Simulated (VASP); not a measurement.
# HfInPd (HfInPd in the AlB2 type) (P-6m2) in VASP: notebook

The runs below take HfInPd (HfInPd in the AlB2 type) through relaxation of cell and atoms, with PBE.

All numbers are computed with VASP 6.6.1; they aren't measurements. Logs are shortened: lines on timing, memory, paths and dates and some standing lists are left out, and cuts for length are marked.

## Step 1: The cell of the first run

Symmetry: P-6m2, No. 187, hexagonal system. The conventional cell has a = 4.688 Å, b = 4.688 Å, c = 3.049 Å, α = 90.00°, β = 90.00°, γ = 120.00°. Within 4.0 Å of Hf (site symmetry -6m2) lie 2 Hf at 3.05 Å and 6 In at 3.11 Å and 6 Pd at 3.11 Å. Within 3.6 Å of In (site symmetry -6m2) lie 3 Pd at 2.71 Å and 2 In at 3.05 Å and 6 Hf at 3.11 Å. Within 3.6 Å of Pd (site symmetry -6m2) lie 3 In at 2.71 Å and 2 Pd at 3.05 Å and 6 Hf at 3.11 Å.

## Step 2: Relaxation of cell and atoms, PBE

File INCAR:

```
SYSTEM = HfInPd
ALGO     = Fast           ! electronic algorithm
EDIFF    = 1E-7           ! SCF threshold, eV
EDIFFG   = -0.001         ! ionic threshold
ENCUT    = 600            ! plane-wave cutoff, eV
GGA      = PE             ! functional
IBRION   = 2              ! ionic algorithm
ISIF     = 3              ! what is computed and relaxed
ISMEAR   = 1              ! smearing method
LASPH    = .True.         ! aspherical terms in the spheres
LCHARG   = .False.        ! write CHGCAR
LREAL    = .False.        ! projectors in reciprocal space
LWAVE    = .False.        ! write WAVECAR
NELM     = 60             ! most SCF steps
NSW      = 80             ! ionic steps
PREC     = Accurate       ! precision mode
SIGMA    = 0.2            ! smearing width, eV
```

File KPOINTS:

```
k-points
0
Gamma
  6 6 10
  0 0 0
```

File POSCAR:

```
HfInPd
1.0
    4.6880392495      0.0000032904      0.0000000000
   -2.3440224743      4.0599594387      0.0000000000
    0.0000000000      0.0000000000      3.0487677074
Hf In Pd
1 1 1
Direct
    0.0000000000      0.0000000000      0.0000000000
    0.3333333333      0.6666666667      0.5000000000
    0.6666666667      0.3333333333      0.5000000000
```

Potentials or basis: VASP PAW PBE potentials, release 64 (Hf_pv, In_d, Pd).

Run with:

```console
$ cat potpaw_PBE.64/Hf_pv/POTCAR potpaw_PBE.64/In_d/POTCAR potpaw_PBE.64/Pd/POTCAR > POTCAR
$ mpirun -np 1 vasp_std > vasp.out
```

OUTCAR:

```text
SYSTEM = HfInPd
   EDIFF = 1E-7
   EDIFFG = -0.001
   ENCUT = 600
   GGA = PE
   IBRION = 2
   ISIF = 3
   ISMEAR = 1
   LASPH = .True.
   LREAL = .False.
   NELM = 60
   NSW = 80
   PREC = Accurate

 ion  position               nearest neighbor table
   1  0.000  0.000  0.000-   2 3.11   3 3.11   2 3.11   3 3.11   2 3.11   2 3.11   3 3.11   3 3.11
                             3 3.11   3 3.11   2 3.11   2 3.11
   2  0.333  0.667  0.500-   3 2.71   3 2.71   3 2.71   1 3.11   1 3.11   1 3.11   1 3.11   1 3.11
                             1 3.11
   3  0.667  0.333  0.500-   2 2.71   2 2.71   2 2.71   1 3.11   1 3.11   1 3.11   1 3.11   1 3.11
                             1 3.11

  LATTYP: Found a hexagonal cell.
 ALAT       =     4.6880392495
 C/A-ratio  =     0.6503289638

  Lattice vectors:

 A1 = (   4.6880392495,   0.0000032904,   0.0000000000)
 A2 = (  -2.3440224743,   4.0599594387,   0.0000000000)
 A3 = (   0.0000000000,   0.0000000000,   3.0487677074)

Analysis of symmetry for initial positions (statically):
=====================================================================
 Subroutine PRICEL returns:
 Original cell was already a primitive cell.

 Routine SETGRP: Setting up the symmetry group for a
 hexagonal supercell.

 Subroutine GETGRP returns: Found 12 space group operations
 (whereof 12 operations were pure point group operations)
 out of a pool of 24 trial point group operations.

The static configuration has the point symmetry D_3h.

Analysis of symmetry for dynamics (positions and initial velocities):
=====================================================================
 Subroutine PRICEL returns:
 Original cell was already a primitive cell.

 Routine SETGRP: Setting up the symmetry group for a
 hexagonal supercell.

 Subroutine GETGRP returns: Found 12 space group operations
 (whereof 12 operations were pure point group operations)
 out of a pool of 24 trial point group operations.

The dynamic configuration has the point symmetry D_3h.

 Subroutine INISYM returns: Found 12 space group operations
 (whereof 12 operations are pure point group operations),
 and found     1 'primitive' translations

----------------------------------------------------------------------------------------

                                     Primitive cell

  volume of cell :      58.0280

  direct lattice vectors                    reciprocal lattice vectors
     4.688039250  0.000003290  0.000000000     0.213308708  0.123154040  0.000000000
    -2.344022474  4.059959439  0.000000000    -0.000000173  0.246307780  0.000000000
     0.000000000  0.000000000  3.048767707     0.000000000  0.000000000  0.328001375

  length of vectors
     4.688039250  4.688039249  3.048767707     0.246307780  0.246307780  0.328001375

  position of ions in fractional coordinates (direct lattice)
     0.000000000  0.000000000  0.000000000
     0.333333333  0.666666667  0.500000000
     0.666666667  0.333333333  0.500000000

  ion indices of the primitive-cell ions
   primitive index   ion index
                 1           1
                 2           2
                 3           3

----------------------------------------------------------------------------------------

 KPOINTS: k-points

Automatic generation of k-mesh.
 Grid dimensions read from file:
 generate k-points for:    6    6   10

 Generating k-lattice:

  Cartesian coordinates                     Fractional coordinates (reciprocal lattice)
     0.035551451  0.020525673  0.000000000     0.166666667  0.000000000  0.000000000
    -0.000000029  0.041051297  0.000000000     0.000000000  0.166666667  0.000000000
     0.000000000  0.000000000  0.032800137     0.000000000  0.000000000  0.100000000

  Length of vectors
     0.041051297  0.041051297  0.032800137

  Shift w.r.t. Gamma in fractional coordinates (k-lattice)
     0.000000000  0.000000000  0.000000000

 Subroutine IBZKPT returns following result:
 ===========================================

 Found     42 irreducible k-points:

 Following reciprocal coordinates:
            Coordinates               Weight
  0.000000  0.000000  0.000000      1.000000
  0.166667  0.000000  0.000000      6.000000
  0.333333 -0.000000  0.000000      6.000000
  0.500000  0.000000  0.000000      3.000000
  0.166667  0.166667  0.000000      6.000000
  0.333333  0.166667  0.000000     12.000000
[... 16 lines left out ...]
  0.166667  0.000000  0.300000     12.000000
  0.333333 -0.000000  0.300000     12.000000
 [... further k-points ...]
   k-points           NKPTS =     42   k-points in BZ     NKDIM =     42   number of bands    NBANDS=     20
   number of dos      NEDOS =    301   number of ions     NIONS =      3
   total plane-waves  NPLWV =  38400
   dimension x,y,z NGX =    40 NGY =   40 NGZ =   24
   dimension x,y,z NGXF=    80 NGYF=   80 NGZF=   48
   ions per type =               1   1   1
   NGX,Y,Z   is equivalent  to a cutoff of  14.18, 14.18, 13.09 a.u.
   NGXF,Y,Z  is equivalent  to a cutoff of  28.37, 28.37, 26.17 a.u.
 SYSTEM =  HfInPd
   PREC   = accura    normal or accurate (medium, high low for compatibility)
   ISTART =      0    job   : 0-new  1-cont  2-samecut
   ICHARG =      2    charge: 1-file 2-atom 10-const
   ISPIN  =      1    spin polarized calculation?
   LNONCOLLINEAR =      F non collinear calculations
   LSORBIT =      F    spin-orbit coupling
   LASPH  =      T    aspherical Exc in radial PAW
   ENCUT  =  600.0 eV  44.10 Ry    6.64 a.u.   9.36  9.36  6.09*2*pi/ulx,y,z
   NELM   =     60;   NELMIN=  2; NELMDL= -5     # of ELM steps
   EDIFF  = 0.1E-06   stopping-criterion for ELM
   LREAL  =      F    real-space projection
   EDIFFG = -.1E-02   stopping-criterion for IOM
   NSW    =     80    number of steps for IOM
   IBRION =      2    ionic relax: 0-MD 1-quasi-New 2-CG
   NFREE  =      1    steps in history (QN), initial steepest desc. (CG)
   ISIF   =      3    stress and relaxation
   ISYM   =      2    0-nonsym 1-usesym 2-fastsym
   POTIM  = 0.5000    time-step for ionic-motion
   TEBEG  =    0.0;   TEEND  =   0.0 temperature during run
   PSTRESS=    0.0 pullay stress
   NELECT =      33.0000    total number of electrons
   NUPDOWN=      -1.0000    fix difference up-down
   EMIN   =  10.00;   EMAX   =-10.00  energy-range for DOS
   EFERMI =   0.00;   METHOD = LEGACY
   ISMEAR =     1;   SIGMA  =   0.20  broadening in eV -4-tet -1-fermi 0-gaus
   EFERMI_NEDOS =   21; number of points for ismear=-14 and -15
   IALGO  =     68    algorithm
   IMIX   =      4    mixing-type and parameters
     AMIX     =   0.40;   BMIX     =  1.00
     AMIX_MAG =   1.60;   BMIX_MAG =  1.00
  volume/ion in A,a.u.               =      19.34       130.53
  Fermi-wavevector in a.u.,A,eV,Ry     =   1.356335  2.563102 25.029888  1.839645
  Thomas-Fermi vector in A             =   2.483347
   LORBIT       =      0    0 simple, 1 ext, 2 COOP (PROOUT), +10 PAW based schemes
   GGA     = PE    functional components
   LHFCALC =     F    Hartree Fock is set to
   AEXX    =    0.0000 exact exchange contribution
   IVDW    =     0    specifies the selected vdW correction
   LEPSILON=     F    determine dielectric tensor
   LRPA    =     F    only Hartree local field effects (RPA)
 conjugate gradient relaxation of ions
 non-spin polarized calculation
 RMM-DIIS sequential band-by-band and
 Methfessel and Paxton  Order N= 1 SIGMA  =   0.20
  energy-cutoff  :      600.00
  volume of cell :       58.03
 maximum number of plane-waves:      1969
 NGX is ok and might be reduce to    40
   NGX = 19   NGY = 19   NGZ = 13

--------------------------------------- Ionic step        1  -------------------------------------------

 number of electron      32.9999995 magnetization

 Free energy of the ion-electron system (eV)
  ---------------------------------------------------
  ext. energy  EPLUGINS =         0.00000000
  ---------------------------------------------------
  free energy    TOTEN  =       -18.93843502 eV

  energy without entropy =      -18.92613520  energy(sigma->0) =      -18.93433508

------------------------ aborting loop because EDIFF is reached ----------------------------------------

  FORCE on cell =-STRESS in cart. coord.  units (eV):
  Direction    XX          YY          ZZ          XY          YZ          ZX
  --------------------------------------------------------------------------------------
  -------------------------------------------------------------------------------------
  Total       -0.0685948     -0.0685948     -0.1267153     -0.0000000      0.0000000      0.0000000
  in kB       -1.8939305     -1.8939305     -3.4986633     -0.0000000      0.0000000      0.0000000
  external PRESSURE =      -2.4288414 kB  Pullay stress =       0.0000000 kB
[... 92 lines left out ...]
  FREE ENERGIE OF THE ION-ELECTRON SYSTEM (eV)
  ---------------------------------------------------
  free  energy   TOTEN  =       -18.9385540590 eV

  energy  without entropy=      -18.9262324684  energy(sigma->0) =      -18.93444686

[... ionic steps 4 to 9 ...]

--------------------------------------- Ionic step       10  -------------------------------------------

 number of electron      32.9999996 magnetization

------------------------ aborting loop because EDIFF is reached ----------------------------------------

  FORCE on cell =-STRESS in cart. coord.  units (eV):
  Direction    XX          YY          ZZ          XY          YZ          ZX
  --------------------------------------------------------------------------------------
  -------------------------------------------------------------------------------------
  Total        0.0019460      0.0019460      0.0030702      0.0000000     -0.0000000      0.0000000
  in kB        0.0538675      0.0538675      0.0849877      0.0000000     -0.0000000      0.0000000
  external PRESSURE =       0.0642409 kB  Pullay stress =       0.0000000 kB
[... 59 lines left out ...]
  energy  without entropy=      -18.9261738703  energy(sigma->0) =      -18.93446087

--------------------------------------- Ionic step       12  -------------------------------------------

 number of electron      32.9999996 magnetization

 Free energy of the ion-electron system (eV)
  ---------------------------------------------------
  ext. energy  EPLUGINS =         0.00000000
  ---------------------------------------------------
  free energy    TOTEN  =       -18.93860444 eV

  energy without entropy =      -18.92617420  energy(sigma->0) =      -18.93446103

 E-fermi :   8.1520     XC(G=0): -11.8168

 val. band max:        8.1376563248   @ k =   0.3333   0.1667   0.5000
 cond. band min:       8.1562145383   @ k =   0.3333  -0.0000   0.5000
 fundamental gap:      0.0185582135
 Fermi energy:         8.1519807362

 k-point     1 :       0.0000    0.0000    0.0000
  band No.  band energies     occupation
      1     -23.0918      2.00000
      2     -23.0918      2.00000
      3     -22.5529      2.00000
      4      -6.5433      2.00000
      5      -6.1146      2.00000
      6      -6.1146      2.00000
[... 12 lines left out ...]
     19      11.9333     -0.00000
[... 513 lines left out ...]
      4      -6.2149      2.00000
      5      -6.2054      2.00000
      6      -6.1344      2.00000
[... 12 lines left out ...]
     19      10.0311     -0.00000
     20      11.0804     -0.00000

 [... further k-points ...]
[... 5 lines left out ...]
  --------------------------------------------------------------------------------------
  -------------------------------------------------------------------------------------
  Total       -0.0003044     -0.0003044     -0.0027489     -0.0000000     -0.0000000      0.0000000
  in kB       -0.0084245     -0.0084245     -0.0760910     -0.0000000     -0.0000000      0.0000000
  external PRESSURE =      -0.0309800 kB  Pullay stress =       0.0000000 kB
[... 18 lines left out ...]
  FREE ENERGIE OF THE ION-ELECTRON SYSTEM (eV)
  ---------------------------------------------------
  free  energy   TOTEN  =       -18.9386044424 eV

  energy  without entropy=      -18.9261741990  energy(sigma->0) =      -18.93446103

 reached required accuracy - stopping structural energy minimisation
```

Wall time 3.7 min (1 thread of Intel Xeon Platinum 8488C (Sapphire Rapids), shared host); peak memory 0.25 GiB.

What came out:

- Free energy: -18.9386 eV
- Relaxed volume: 19.29 Å³/atom
- Relaxed cell: a = 4.688 Å, b = 4.688 Å, c = 3.041 Å, α = 90.00°, β = 90.00°, γ = 120.00°
- Space group after relaxing (to 0.1 Å): P-6m2 (No. 187)
- Energy gained by relaxing: 0.1 meV/atom
- Ionic steps: 12
- Pressure after relaxing: 0.0 GPa
- Band gap on the k mesh: zero (an odd number of electrons rules out a gap without spin polarisation)

Step by step:
| step | energy change (eV) | largest force (eV/Å) | pressure (GPa) | volume (Å³) |
| --- | --- | --- | --- | --- |
| 1 | 0.0000 | 0.0000 | -0.24 | 58.03 |
| 2 | 0.0000 | 0.0000 | 0.27 | 57.78 |
| 3 | -0.0001 | 0.0000 | 0.04 | 57.89 |
| 4 | -0.0001 | 0.0000 | 0.03 | 57.89 |
| 5 | -0.0002 | 0.0000 | 0.02 | 57.88 |
| 6 | -0.0002 | 0.0000 | 0.01 | 57.88 |
| 7 | -0.0002 | 0.0000 | 0.01 | 57.88 |
| 8 | -0.0002 | 0.0000 | 0.01 | 57.88 |
| 9 | -0.0002 | 0.0000 | 0.01 | 57.88 |
| 10 | -0.0002 | 0.0000 | 0.01 | 57.88 |
| 11 | -0.0002 | 0.0000 | -0.01 | 57.89 |
| 12 | -0.0002 | 0.0000 | 0.00 | 57.88 |

Final structure:
```
CELL_PARAMETERS angstrom
4.68842 0.00000 0.00000
-2.34421 4.06029 0.00000
0.00000 0.00000 3.04061
ATOMIC_POSITIONS crystal
Hf 0.00000 0.00000 0.00000
In 0.33333 0.66667 0.50000
Pd 0.66667 0.33333 0.50000
```

Levels at points of the mesh, in eV from the Fermi level:
```tsv
k point	band 15	band 16	band 17	band 18	band 19	band 20
(0.00, 0.00, 0.00)	-1.29	-1.25	-1.25	2.55	3.78	3.78
(0.50, 0.00, 0.00)	-2.29	-0.99	-0.72	1.00	1.45	3.16
(0.00, 0.00, 0.50)	-0.55	0.70	0.70	2.21	2.21	4.27
(0.50, 0.00, 0.50)	-1.73	-1.27	-0.21	0.05	2.24	2.26
```

Caveat: spin-orbit coupling is left out, which moves the levels of the heavy elements.

(Continued in part 2 of 2.)

The gap in the log of VASP goes by the Fermi energy; the results here count the filled bands.